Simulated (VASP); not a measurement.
Data:

```
CELL_PARAMETERS angstrom
      3.29352     0.00000     0.00000
     -1.64676     2.85228     0.00000
      0.00000     0.00000     5.33630
ATOMIC_POSITIONS crystal
  Sc 0.33333 0.66667 0.25000
  Sc 0.66667 0.33333 0.75000
```

Calculation: PBE GGA, VASP's PBE PAW potentials (set 64) (plane waves; VASP). Numerical set-up: 300 eV cut-off, 15×15×8 Γ-centred mesh, Gaussian smearing of 0.14 eV, potentials Sc_sv.

At this cut-off the stress carries a Pulay error, which pulls relaxed volumes low. The run starts ferromagnetic, with 1 μB on each Sc.

Problem. Estimate the cell moment, energy per atom (σ→0), pressure, band gap (on the k-mesh) with the smallest direct gap where there is one.

Solution. 
| Item | Result |
|---|---|
| band gap (on the k-mesh) | none (metal, semimetal or under 0.01 eV) |
| cell moment | 0.73 μB |
| energy per atom (σ→0) | -6.243 eV/atom |
| pressure | -1.09 GPa |

Problem. Give the moment on each site (PAW-sphere projection).

Solution. 
| site | moment (μB) |
|---|---|
| Sc1 | 0.20 |
| Sc2 | 0.20 |

The ferromagnetic moment is PBE's result for this cell: real scandium is a paramagnet without ordered moments. The absolute energy has meaning only against runs of the same code, potentials and settings.

The structure comes from a computed database's Sc entry; how it stands against other phases isn't given here. The cell was scaled from that entry and not relaxed at this level, so the pressure is that of this cell, not of equilibrium.
